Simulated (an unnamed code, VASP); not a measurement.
## Cross-check of Hf2CO2 between VASP and the unnamed code

Wanted: the spread between two codes on one cell, functional and k mesh. Of the first pair: The structure shown is the start of the unnamed-code relaxation below; VASP solves that cell, so the two are compared at the walk's first step.

Calculated with the unnamed code; plane waves, with VASP 6.6.1 beside it; PBEsol with D3(BJ).

## Step 1: The starting structure

The cell holds 5 atoms: 1 C, 2 Hf and 2 O. Cell: a = 3.270 Å, b = 3.270 Å, c = 36.200 Å, α = 90.0°, β = 90.0°, γ = 120.0°. Vacuum lies along c.

## Step 2: unnamed code: relaxation, PBEsol with D3(BJ)

The unnamed code runs on its default PAW (the set named soft_2) files.

The two programs are compared at the cell with which this relaxation starts, whose forces are those of its first step.

Input file input.yaml:

```yaml
crystal:
  lattice:
    - [3.27, 0.0, 0.0]
    - [-1.635, 2.8319030704, 0.0]
    - [0.0, 0.0, 36.2]
  atoms:
    - { symbol: C, position: [0.0, 0.0, 0.5] }
    - { symbol: Hf, position: [0.3333333333, 0.6666666667, 0.5359116022] }
    - { symbol: Hf, position: [0.6666666667, 0.3333333333, 0.4640883978] }
    - { symbol: O, position: [0.6666666667, 0.3333333333, 0.5621546961] }
    - { symbol: O, position: [0.3333333333, 0.6666666667, 0.4378453039] }
  periodic: [true, true, false]
kpoints:
  mp_grid: { grid: [9, 9, 1] }
hamiltonian:
  xc: pbesol
  dispersion: d3bj
scf:
  occupations: { method: fermi_dirac, width: 0.02 }
relax:
  f_tol: 0.01
  max_steps: 100
  cell: {}
```

Run with:

```sh
$ dft run input.yaml --threads 4 --pin off --max-ram 17510MiB --backend cpu --events-out ev --progress --plain --runs-dir out
```

Numbers of over 12 decimals in the logs are rounded to 6 here.

The program printed:

```text
Engine: dft, aarch64-unknown-linux-gnu
Pseudopotentials: kind: paw
Pseudopotential: C, paw, valence charge 4, recommended cutoff 420 eV (normal), C.paw
Pseudopotential: Hf, paw, valence charge 26, recommended cutoff 420 eV (normal), Hf.paw
Pseudopotential: O, paw, valence charge 6, recommended cutoff 420 eV (normal), O.paw
Functional definition: PBEsol
  exchange = pbesol_x
  correlation = pbesol_c
Crystal: 5 atoms, lattice volume = 335.224 Å³
Basis set: ecut = 420 eV, 6709 PW (Γ), exchange–correlation on 48×48×486 points (8 copies of the dense FFT grid, shifted against one another)
Bands: 41, of which v1, the nominal top of the filled ones, is band 34 counted from 1 (33 counted from 0)
Symmetry: 12 space group operations
Space group: P-3m1 (ITA 164), of the structure as read, at distance tolerance 6.9e-5 Å
k-points: 12 of 81
Non-local potential: C, projectors of the file, l = 0: 2, l = 1: 2, l = 2: 1
Non-local potential: Hf, projectors of the file, l = 0: 3, l = 1: 2, l = 2: 2, l = 3: 3
Non-local potential: O, projectors of the file, l = 0: 2, l = 1: 2, l = 2: 1
PAW form: soft (Blöchl's): semilocal exchange-correlation on the pseudo side does not see the compensation charge
PAW frozen core: C, regenerated for the run's functional, and the local potential with it (the file was generated under x = pbe(κ = 0.804, μ = 0.219515), c = pbe(β = 0.066725))
PAW frozen core: Hf, regenerated for the run's functional, and the local potential with it (the file was generated under x = pbe(κ = 0.804, μ = 0.219515), c = pbe(β = 0.066725))
PAW frozen core: O, regenerated for the run's functional, and the local potential with it (the file was generated under x = pbe(κ = 0.804, μ = 0.219515), c = pbe(β = 0.066725))
PAW one-centre angular grid: C, 110 points (default); XC on 64 Gauss nodes
PAW one-centre angular grid: Hf, 590 points (default); XC on 64 Gauss nodes
PAW one-centre angular grid: O, 110 points (default); XC on 64 Gauss nodes
Initial density: superposition of atomic densities (neutral atoms: chi_scale 0, normalization atom), corrected by the library's trained network
Initial wavefunctions: pseudopotential atomic-orbital guess
Functional: x = pbesol(κ = 0.804, μ = 0.123457), c = pbesol(β = 0.046)
SCF iter   1: F=—  HF=-32571.642933 eV  |F-HF|=—  |Δ(HF+E_count)|=         —  Δρ=7.02e-3  dr2=1.86e-1  ethr=1.77e-3  ⟨swp⟩=13.1  Hψ=3130  notcnv=0
preconditioner: auto → Resta (q_TF=auto, 2.091 Å⁻¹)  ε∞=1.9  [insulator: Δε(μ)=1.103 eV  Ē_g=17.451 eV  σ=0.020 eV  W_gap=1.00  n_scr=24 (ndim 8)  ℏωp=16.2 eV  f_vac=0.800  D(μ)=0.00/eV (n_scr^D=0)  ε∞_Penn≈1.9  vacuum switching on, ρ_ref=2.2e-2 e/Å³]
SCF iter   2: F=—  HF=-32571.630930 eV  |F-HF|=—  |Δ(HF+E_count)|=   1.20e-2  Δρ=5.50e-3  dr2=1.14e-1  ethr=2.74e-4  ⟨swp⟩=4.2  Hψ=1298  notcnv=0  defer=15
SCF iter   3: F=—  HF=-32571.608948 eV  |F-HF|=—  |Δ(HF+E_count)|=   2.20e-2  Δρ=8.27e-4  dr2=2.13e-3  ethr=1.68e-4  ⟨swp⟩=3.3  Hψ=1008  notcnv=0  defer=15
SCF iter   4: F=—  HF=-32571.608946 eV  |F-HF|=—  |Δ(HF+E_count)|=   2.00e-6  Δρ=4.00e-4  dr2=4.90e-4  ethr=3.13e-6  ⟨swp⟩=4.1  Hψ=1269  notcnv=0  defer=13
SCF iter   5: F=—  HF=-32571.609040 eV  |F-HF|=—  |Δ(HF+E_count)|=   9.38e-5  Δρ=9.12e-5  dr2=2.56e-5  ethr=7.21e-7  ⟨swp⟩=3.0  Hψ=933  notcnv=0  defer=13
SCF iter   6: F=—  HF=-32571.609143 eV  |F-HF|=—  |Δ(HF+E_count)|=   1.03e-4  Δρ=2.80e-5  dr2=1.94e-6  ethr=3.76e-8  ⟨swp⟩=3.8  Hψ=1182  notcnv=0  defer=13
SCF iter   7: F=—  HF=-32571.609144 eV  |F-HF|=—  |Δ(HF+E_count)|=   1.48e-6  Δρ=6.77e-6  dr2=1.31e-7  ethr=2.85e-9  ⟨swp⟩=3.6  Hψ=1245  notcnv=0  defer=13
SCF iter   8: F=-32571.609144 eV  HF=-32571.609144 eV  |F-HF|=1.12e-8  |Δ(HF+E_count)|=   1.50e-7  Δρ=1.85e-6  dr2=8.59e-9  ethr=1.47e-10  ⟨swp⟩=8.0  Hψ=3078  notcnv=0
SCF 1 converged in 8 iterations: F = -32571.609144 eV  dr2 = 8.59e-9
  greatest PAW one-centre occupation: 0.998 electrons in one spin orbital (limit 2), on the Hf atom at site 2 (counted from 0), in its partial waves of l = 0
relax step   1: F+E_penalty+E_count = -32571.60914432 eV  Δ(F+E_penalty+E_count) = +0.000e0 eV  max|allowed force component| = 1.844e0 eV/Å  Δτ_max = 0.0000 Å  P = -4.260 N/m  Ω = 335.224 Å³  fix = [c, alpha, beta]  reactions: c -0.000 N/m  (8 SCF iters, dr2 threshold 1.00e-7 eV, accepted)
[...]
relax step   6: F+E_penalty+E_count = -32571.74542386 eV  Δ(F+E_penalty+E_count) = -4.320e-4 eV  max|allowed force component| = 4.522e-4 eV/Å  Δτ_max = 0.0014 Å  P = +0.001 N/m  Ω = 327.336 Å³  energy of the carried Pulay correction = +5.430e-3 eV  fix = [c, alpha, beta]  reactions: c +0.000 N/m  (6 SCF iters, dr2 threshold 6.44e-8 eV, accepted)
[...]
relax step   7: F+E_penalty+E_count = -32571.74088067 eV  Δ(F+E_penalty+E_count) = +4.543e-3 eV  max|allowed force component| = 1.719e-3 eV/Å  Δτ_max = 0.0000 Å  P = -0.108 N/m  Ω = 327.336 Å³  fix = [c, alpha, beta]  reactions: c -0.000 N/m  stress off target by 1.08e-1 N/m on what of the cell is left free  SCF on the basis re-selected at this cell (its energy is not comparable with the rows above)  (7 SCF iters)
[...]
relax step   8: F+E_penalty+E_count = -32571.74102363 eV  Δ(F+E_penalty+E_count) = -1.430e-4 eV  max|allowed force component| = 2.221e-5 eV/Å  Δτ_max = 0.0006 Å  P = -0.000 N/m  Ω = 327.151 Å³  energy of the carried Pulay correction = +1.257e-4 eV  fix = [c, alpha, beta]  reactions: c -0.000 N/m  (5 SCF iters, dr2 threshold 1.40e-8 eV, accepted)
[...]
relax step   9: F+E_penalty+E_count = -32571.74089740 eV  Δ(F+E_penalty+E_count) = +1.262e-4 eV  max|allowed force component| = 2.080e-5 eV/Å  Δτ_max = 0.0000 Å  P = -0.002 N/m  Ω = 327.151 Å³  fix = [c, alpha, beta]  reactions: c -0.000 N/m  stress off target by 1.87e-3 N/m on what of the cell is left free  SCF on the basis re-selected at this cell (its energy is not comparable with the rows above)  (6 SCF iters)
basis re-selected at this cell: Δ(F+E_penalty+E_count) = +1.262e-4 eV, ΔP = -0.001 N/m vs the last step (what re-selecting the basis moved, of the pressure what is left beyond the Pulay correction that the steps carried, after the strain that the cell walked since its last selection, with what the two solves' SCF thresholds leave and, on support functions, any second-order correction that the steps lacked; it is no m [...]
SCF converged after 6 iterations
Free energy (F): -32571.740897 eV
Harris-Foulkes:  -32571.740897 eV  (|F-HF|=9.09e-11)
Internal energy: -32571.740897 eV  (E = F + TS)
E sigma→0 (E₀):  -32571.740897 eV
Fermi energy:    -4.926797 eV
--- Per-component energies (eV) ---
  E_band       = -1459.022250
  E_kinetic    = 1284.719510
  E_local      = -344869.961511  (includes V_loc(G=0)·N_el)
  E_nonlocal   = -2351.465180
  E_hartree    = 171247.997122
  E_xc         = -789.840083
  E_vxc        = -779.615978  (∫ρ·V_xc dr)
  E_paw        = -14014.724409  (= ΣΔE_a)
  E_vpaw       = 2761.301507  (= ΣTr[D̂ρ^β])
  E_aug_tail   = 0.004893  (compensation charges beyond the density's cutoff)
  E_ewald      = 156919.767045
  E_disp       = -0.832143  (pairwise vdW)
  E_core_change = 2.593859  (= ΣΔE_core)
  E_smearing   = -0.000000  (= −TS)
  E_closure    = -0.000000  (closes the sum)
  Σ components = -32571.740897   (vs F -32571.740897, Δ=0.00e0)
--- Forces (eV/Å), atoms counted from 1 ---
  atom   1  C     -0.00000000     0.00000000     0.00000000
  atom   2  Hf    -0.00000000    -0.00000000     0.00002080
  atom   3  Hf     0.00000000     0.00000000    -0.00002080
  atom   4  O      0.00000000    -0.00000000    -0.00000184
  atom   5  O     -0.00000000     0.00000000     0.00000184
  max |Σ_I F_I| component: 2.78e-17 eV/Å
--- 2D stress c σ (N/m, compression-positive) ---
       -0.001873       0.000000      -0.000000
        0.000000      -0.001873      -0.000000
       -0.000000      -0.000000      -0.000000
  P = ½ c Tr σ = -0.0019 N/m
--- Relaxed structure (7 steps of the walk, 6 accepted, 2 SCFs on fresh bases) ---
  F+E_penalty+E_count = -32571.74089740 eV   max|allowed force component| = 2.080e-5 eV/Å   (the final SCF, on the basis selected at the relaxed cell)
  cell:  # Å, volume = 327.1505 Å³
    - [3.230384, 0.0, 0]
    - [-1.615192, 2.797595, 0]
    - [0, 0, 36.2]
  atoms:
    - { symbol: C, position: [0, 0, 0.5] }
    - { symbol: Hf, position: [0.333333, 0.666667, 0.537753] }
    - { symbol: Hf, position: [0.666667, 0.333333, 0.462247] }
    - { symbol: O, position: [0.666667, 0.333333, 0.563513] }
    - { symbol: O, position: [0.333333, 0.666667, 0.436487] }
```

Elapsed: 26 s, on 4 threads of Arm Neoverse V1, shared host; peak memory 0.76 GiB.

## Step 3: VASP: single point, PBEsol with D3(BJ), start cell, pair 1

The same cell, functional, mesh and smearing now go to VASP, with its own data sets.

Lines of VASP's logs that name or quote its potential files are left out.

Input file INCAR:

```
SYSTEM = Hf2CO2
PREC = Accurate
ENCUT = 520
EDIFF = 1E-06
NELM = 120
ISMEAR = -1
SIGMA = 0.02
LREAL = .FALSE.
ALGO = Normal
GGA = PS
IVDW = 12
NBANDS = 24
LASPH = .TRUE.
LORBIT = 11
LWAVE = .FALSE.
LCHARG = .FALSE.
ISIF = 2
LDIPOL = .TRUE.
IDIPOL = 3
DIPOL = 0.5 0.5 0.5
LVHAR = .TRUE.
GGA_COMPAT = .FALSE.
EFERMI = MIDGAP
NELMDL = -8
KPAR = 2
```

Input file POSCAR:

```
Hf2CO2
1.0
    3.2700000000      0.0000000000      0.0000000000
   -1.6350000000      2.8319030000      0.0000000000
    0.0000000000      0.0000000000     36.2000000000
C Hf O
1 2 2
Direct
    0.0000000000      0.0000000000      0.5000000000
    0.3333333333      0.6666666667      0.5359116022
    0.6666666667      0.3333333333      0.4640883978
    0.6666666667      0.3333333333      0.5621546961
    0.3333333333      0.6666666667      0.4378453039
```

Input file KPOINTS:

```
Automatic mesh
0
Gamma
9 9 1
0 0 0
```

The projector-augmented-wave data sets are C, Hf_pv and O (PBE family, release 64).

Run with:

```sh
$ mpirun -np 2 vasp_std
```

The program printed:

```text
[banner, memory and clock lines left out]
running    2 mpi-ranks, on    1 nodes
 distrk:  each k-point on    1 cores,    2 groups
 distr:  one band on    1 cores,    1 groups

 POSCAR found type information on POSCAR C HfO
 POSCAR found :  3 types and       5 ions
|                                                                             |
|               ----> ADVICE to this user running VASP <----                  |
|                                                                             |
|     You enforced a specific xc type in the INCAR file but a different       |
|     [... a line on the potential file left out ...]
|     I HOPE YOU KNOW WHAT YOU ARE DOING!                                     |
|                                                                             |

 LDA part: xc-table for (Slater+PW92), standard interpolation
 POSCAR, INCAR and KPOINTS ok, starting setup
 FFT: planning ... GRIDC
 FFT: planning ... GRID_SOFT
 FFT: planning ... GRID
 WAVECAR not read
 entering main loop
       N       E                     dE             d eps       ncg     rms          rms(c)
DAV:   1     0.257438719820E+03    0.25744E+03   -0.17097E+04   736   0.114E+03
DAV:   2    -0.231509731312E+02   -0.28059E+03   -0.27369E+03   832   0.263E+02
DAV:   3    -0.602770853320E+02   -0.37126E+02   -0.36844E+02   728   0.934E+01
DAV:   4    -0.611922599047E+02   -0.91517E+00   -0.91159E+00   760   0.165E+01
DAV:   5    -0.612133994191E+02   -0.21140E-01   -0.21124E-01   760   0.229E+00
DAV:   6    -0.612142724651E+02   -0.87305E-03   -0.87272E-03   768   0.473E-01
DAV:   7    -0.612143144706E+02   -0.42005E-04   -0.41999E-04   768   0.936E-02
DAV:   8    -0.612143167845E+02   -0.23139E-05   -0.23138E-05   720   0.224E-02    0.838E+01
DAV:   9    -0.532277882827E+02    0.79865E+01   -0.44259E+01   688   0.333E+01    0.651E+01
DAV:  10    -0.536370610177E+02   -0.40927E+00   -0.10696E+01   704   0.222E+01    0.745E+00
DAV:  11    -0.528365366804E+02    0.80052E+00   -0.48698E+00   704   0.135E+01    0.319E+00
DAV:  12    -0.528408809187E+02   -0.43442E-02   -0.28722E-01   688   0.339E+00    0.273E+00
DAV:  13    -0.528396841410E+02    0.11968E-02   -0.11089E-01   728   0.210E+00    0.239E+00
DAV:  14    -0.528351538298E+02    0.45303E-02   -0.26612E-02   752   0.102E+00    0.594E-01
[...]
DAV:  21    -0.528372700236E+02   -0.18779E-03   -0.86012E-06   600   0.950E-03    0.931E-03
DAV:  22    -0.528373475190E+02   -0.77495E-04   -0.15589E-06   568   0.389E-03    0.414E-03
DAV:  23    -0.528374107636E+02   -0.63245E-04   -0.30855E-06   568   0.514E-03    0.132E-03
DAV:  24    -0.528374214312E+02   -0.10668E-04   -0.16669E-07   560   0.145E-03    0.173E-03
DAV:  25    -0.528374338753E+02   -0.12444E-04   -0.50164E-07   528   0.176E-03    0.744E-04
DAV:  26    -0.528374351263E+02   -0.12511E-05   -0.32993E-08   480   0.604E-04    0.611E-04
DAV:  27    -0.528374363309E+02   -0.12046E-05   -0.18820E-08   440   0.402E-04    0.240E-04
DAV:  28    -0.528374365978E+02   -0.26692E-06   -0.54556E-09   408   0.270E-04
   1 F= -.53657055E+02 E0= -.53657055E+02  d E =-.245161E-13
```

OUTCAR, selected parts (step 3):

```text
ion  position               nearest neighbor table
   1  0.000  0.000  0.500-   2 2.29   3 2.29   3 2.29   2 2.29   3 2.29   2 2.29
   2  0.333  0.667  0.536-   4 2.11   4 2.11   4 2.11   1 2.29   1 2.29   1 2.29   3 3.21   3 3.21
                             3 3.21
   3  0.667  0.333  0.464-   5 2.11   5 2.11   5 2.11   1 2.29   1 2.29   1 2.29   2 3.21   2 3.21
                             2 3.21
   4  0.667  0.333  0.562-   2 2.11   2 2.11   2 2.11
   5  0.333  0.667  0.438-   3 2.11   3 2.11   3 2.11

  LATTYP: Found a hexagonal cell.
 ALAT       =     3.2700000000
 C/A-ratio  =    11.0703363914

 Subroutine GETGRP returns: Found 12 space group operations
 (whereof 12 operations were pure point group operations)

The static configuration has the point symmetry D_3d.

 Found     12 irreducible k-points:

   k-points           NKPTS =     12   k-points in BZ     NKDIM =     12   number of bands    NBANDS=     24

   dimension x,y,z NGX =    24 NGY =   24 NGZ =  270
   dimension x,y,z NGXF=    48 NGYF=   48 NGZF=  540

   ENCUT  =  520.0 eV  38.22 Ry    6.18 a.u.   6.08  6.08 67.31*2*pi/ulx,y,z

   NELECT =      36.0000    total number of electrons

 k-points in reciprocal lattice and weights: Automatic mesh
   0.00000000  0.00000000  0.00000000       0.012
   0.11111111 -0.00000000  0.00000000       0.074
   0.22222222  0.00000000  0.00000000       0.074
   0.33333333 -0.00000000  0.00000000       0.074
   0.44444444  0.00000000  0.00000000       0.074
   0.11111111  0.11111111  0.00000000       0.074
   0.22222222  0.11111111  0.00000000       0.148
   0.33333333  0.11111111  0.00000000       0.148
   0.44444444  0.11111111  0.00000000       0.074
   0.22222222  0.22222222  0.00000000       0.074
   0.33333333  0.22222222  0.00000000       0.148
   0.33333333  0.33333333  0.00000000       0.025

 dipolmoment           0.000000      0.000000      0.000000 electrons x Angstroem

 average (electrostatic) potential at core
       1 -56.9295       2 -45.4515       3 -45.4515       4 -78.9458       5 -78.9458

 E-fermi :  -3.5413

 k-point     1 :       0.0000    0.0000    0.0000
  band No.  band energies     occupation
    ...
     14      -8.1911      2.00000
     15      -7.7351      2.00000
     16      -5.1230      2.00000
     17      -4.1256      2.00000
     18      -4.1256      2.00000
     19      -1.8170      0.00000
     20      -1.8170      0.00000
     21      -1.2182      0.00000
     22       0.3807      0.00000
     23       0.3848      0.00000
    ...

 k-point     2 :       0.1111   -0.0000    0.0000
  band No.  band energies     occupation
    ...
     14      -8.1152      2.00000
     15      -7.5261      2.00000
     16      -5.0953      2.00000
     17      -4.8322      2.00000
     18      -4.5362      2.00000
     19      -1.9078      0.00000
     20      -1.2864      0.00000
     21      -0.9817      0.00000
     22       0.3996      0.00000
     23       0.5079      0.00000
    ...

 k-point     3 :       0.2222    0.0000    0.0000
  band No.  band energies     occupation
    ...
     14      -7.9520      2.00000
     15      -7.4309      2.00000
     16      -6.2374      2.00000
     17      -5.0904      2.00000
     18      -4.8245      2.00000
     19      -2.3840      0.00000
     20      -0.4467      0.00000
     21      -0.3298      0.00000
     22       0.6331      0.00000
     23       0.7586      0.00000
    ...

 Edisp (eV)   -0.81962

  Total      -3.21764    -3.21764     2.27143    -0.00000    -0.00000     0.00000
  in kB     -15.37849   -15.37848    10.85612    -0.00000    -0.00000     0.00000
  external pressure =       -6.63 kB  Pullay stress =        0.00 kB

  energy-cutoff  :      520.00
  volume of cell :      335.22
      direct lattice vectors                 reciprocal lattice vectors
     3.270000000  0.000000000  0.000000000     0.305810398  0.176559720  0.000000000
    -1.635000000  2.831903000  0.000000000     0.000000000  0.353119439  0.000000000
     0.000000000  0.000000000 36.200000000     0.000000000  0.000000000  0.027624309

 POSITION                                       TOTAL-FORCE (eV/Angst)
 -----------------------------------------------------------------------------------
      0.00000      0.00000     18.10000         0.000000      0.000000     -0.000000
     -0.00000      1.88794     19.40000         0.000000      0.000000      1.937720
      1.63500      0.94397     16.80000         0.000000     -0.000000     -1.937720
      1.63500      0.94397     20.35000        -0.000000     -0.000000     -0.601939
     -0.00000      1.88794     15.85000        -0.000000      0.000000      0.601939
 -----------------------------------------------------------------------------------
    total drift:                                0.000000     -0.000000      0.000000

  FREE ENERGIE OF THE ION-ELECTRON SYSTEM (eV)
  ---------------------------------------------------
  free  energy   TOTEN  =       -53.6570545366 eV

  energy  without entropy=      -53.6570545366  energy(sigma->0) =      -53.65705454

 vacuum level on the upper side and lower side of the slab         1.931         1.931

 total charge
# of ion       s       p       d       tot
------------------------------------------
    1        0.861   1.581   0.000   2.442
    2        0.323   6.674   1.597   8.595
    3        0.323   6.674   1.597   8.595
    4        1.563   3.459   0.000   5.022
    5        1.563   3.459   0.000   5.022
--------------------------------------------------
tot          4.633  21.848   3.195  29.676

[... 3 further parts left out ...]
```

(Continued in part 2 of 2.)

[Lines on the potential files, build, host, timing and source positions are cut from VASP's logs without a mark.]

[Logs are printed without paths, hosts, clocks, repeated set-up lines and the standing remarks that a program may print on its own settings, such as how far it seeks lower states.]

[Hosts, paths, dates, database ids (printed as entryN), source tags and the programs' standing remarks are cut or masked in the printed files.]

[VASP runs that did not converge can be left out without a line of their own.]
